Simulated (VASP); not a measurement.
OSZICAR of a VASP run on InSe (relaxed from the layer:beta-GaS structure):

**OSZICAR**
```
       N       E                     dE             d eps       ncg     rms          rms(c)
DAV:   1     0.279794761916E+03    0.27979E+03   -0.14085E+04   362   0.113E+03
DAV:   2     0.161042850936E+02   -0.26369E+03   -0.26106E+03   371   0.308E+02
DAV:   3    -0.135249397613E+02   -0.29629E+02   -0.28654E+02   393   0.127E+02
DAV:   4    -0.146507571320E+02   -0.11258E+01   -0.11246E+01   371   0.294E+01
DAV:   5    -0.146914588803E+02   -0.40702E-01   -0.40698E-01   494   0.494E+00    0.621E+00
DAV:   6    -0.142220981875E+02    0.46936E+00   -0.12127E+00   448   0.171E+01    0.380E+00
DAV:   7    -0.142139709201E+02    0.81273E-02   -0.48324E-01   452   0.504E+00    0.973E-01
DAV:   8    -0.142100766015E+02    0.38943E-02   -0.44416E-02   495   0.259E+00    0.577E-01
DAV:   9    -0.142111355492E+02   -0.10589E-02   -0.69763E-03   364   0.477E-01    0.124E-01
DAV:  10    -0.142111925956E+02   -0.57046E-04   -0.39805E-04   509   0.189E-01    0.806E-02
DAV:  11    -0.142113209908E+02   -0.12840E-03   -0.33902E-04   350   0.116E-01    0.323E-02
DAV:  12    -0.142113318300E+02   -0.10839E-04   -0.13335E-05   428   0.345E-02    0.119E-02
DAV:  13    -0.142113999002E+02   -0.68070E-04   -0.27596E-05   350   0.354E-02    0.103E-02
DAV:  14    -0.142114234370E+02   -0.23537E-04   -0.50929E-06   322   0.243E-02    0.465E-03
DAV:  15    -0.142114721485E+02   -0.48711E-04   -0.69963E-06   294   0.980E-03    0.213E-03
DAV:  16    -0.142114904412E+02   -0.18293E-04   -0.25146E-06   291   0.569E-03    0.138E-03
DAV:  17    -0.142114991039E+02   -0.86626E-05   -0.48820E-07   266   0.439E-03    0.876E-04
DAV:  18    -0.142115033488E+02   -0.42449E-05   -0.29322E-07   259   0.342E-03    0.559E-04
DAV:  19    -0.142115084404E+02   -0.50917E-05   -0.19194E-07   245   0.195E-03    0.408E-04
DAV:  20    -0.142115115422E+02   -0.31018E-05   -0.94036E-08   259   0.101E-03    0.363E-04
DAV:  21    -0.142115132911E+02   -0.17488E-05   -0.68612E-08   252   0.101E-03    0.182E-04
DAV:  22    -0.142115136468E+02   -0.35569E-06   -0.99961E-09   203   0.590E-04
   1 F= -.14211514E+02 E0= -.14211514E+02  d E =-.163607E-15
```

Question: Which electronic solver shows in the log?

Answer: It is blocked Davidson (ALGO = Normal, or the opening steps of other solvers). The INCAR had ALGO = Normal.

Question: Can the final energy be trusted as converged?

Answer: The run converged. It stopped with EDIFF = 1E-6, NELM = 100 (PBE GGA, plane waves, VASP's PBE PAW potentials (set 64)). The cell holds a wide vacuum, so values per volume refer to the whole cell.

The cell is a sheet with vacuum, built from a generated structure.
